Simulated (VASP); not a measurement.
Input set up for HSE06 screened hybrid (exact exchange on a k-mesh reduced by 3x3x1) with D3 dispersion (Becke-Johnson damping), VASP's PBE PAW potentials (set 64) (plane waves; VASP).

VASP ran on this input.

### POSCAR
```
SnS2, 1 layers
1
    3.6630833628    -0.0000000000    -0.0000000000
   -1.8315416814     3.1723235422    -0.0000000000
    0.0000000000     0.0000000000    18.8148749601
S Sn
2 1
Direct
  0.6666670000   0.3333330000   0.4211768530
  0.3333330000   0.6666670000   0.5788231470
  0.0000000000   1.0000000000   0.5000000000
```

### INCAR
```
LWAVE=.False.
AEXX=0.25
LCHARG=.False.
ALGO=Normal
LASPH=.True.   ! aspherical one-centre terms
NELM=50
LREAL=.False.
ISMEAR=0
PRECFOCK=Fast
LMAXMIX=4
ENCUT=400
ISIF=0
NKREDX=3
IVDW=12   ! D3, Becke-Johnson
LVHAR=.True.
SYSTEM=SnS2, 1 layers
GGA=PE   ! PBE
SYMPREC=1E-4
SIGMA=0.05   ! width (eV)
ISYM=3
PREC=Normal
EDIFF=1E-5   ! SCF stop (eV)
HFSCREEN=0.2   ! 1/Angstrom
NELMIN=4
NKREDY=3
LHFCALC=.True.
```

File KPOINTS:
```
Automatic mesh
0
Gamma
  12 12 1
```

POTCAR, in this order: S Sn (PBE.64 set). Program: vasp_std. Read from the step before: WAVECAR.

Output of the run:

### stdout
```
 POSCAR found type information on POSCAR S Sn
 POSCAR found :  2 types and       3 ions
 Reading from existing POTCAR
 Reading from existing POTCAR

 -----------------------------------------------------------------------------
|                                                                             |
|     EEEEEEE  RRRRRR   RRRRRR   OOOOOOO  RRRRRR      ###     ###     ###     |
|     E        R     R  R     R  O     O  R     R     ###     ###     ###     |
|     E        R     R  R     R  O     O  R     R     ###     ###     ###     |
|     EEEEE    RRRRRR   RRRRRR   O     O  RRRRRR       #       #       #      |
|     E        R   R    R   R    O     O  R   R                               |
|     E        R    R   R    R   O     O  R    R      ###     ###     ###     |
|     EEEEEEE  R     R  R     R  OOOOOOO  R     R     ###     ###     ###     |
|                                                                             |
|     Unsupported xc functional, please specify VDW_S6, VDW_S8, VDW_A1        |
|     and VDW_A2 in the INCAR file.                                           |
|                                                                             |
|       ---->  I REFUSE TO CONTINUE WITH THIS SICK JOB ... BYE!!! <----       |
|                                                                             |
 -----------------------------------------------------------------------------
```

VASP stops with an error: Unsupported xc functional, please specify VDW_S6, VDW_S8, VDW_A1 and VDW_A2 in the INCAR file. ----> I REFUSE TO CONTINUE WITH THIS SICK JOB ... BYE!!! <----

The run stopped before any electronic step, so it gives no energy or gap. The input asks for exact exchange on a reduced mesh (NKREDX, NKREDY).

The cell is a sheet with vacuum, built from SnS2 (1T layered).
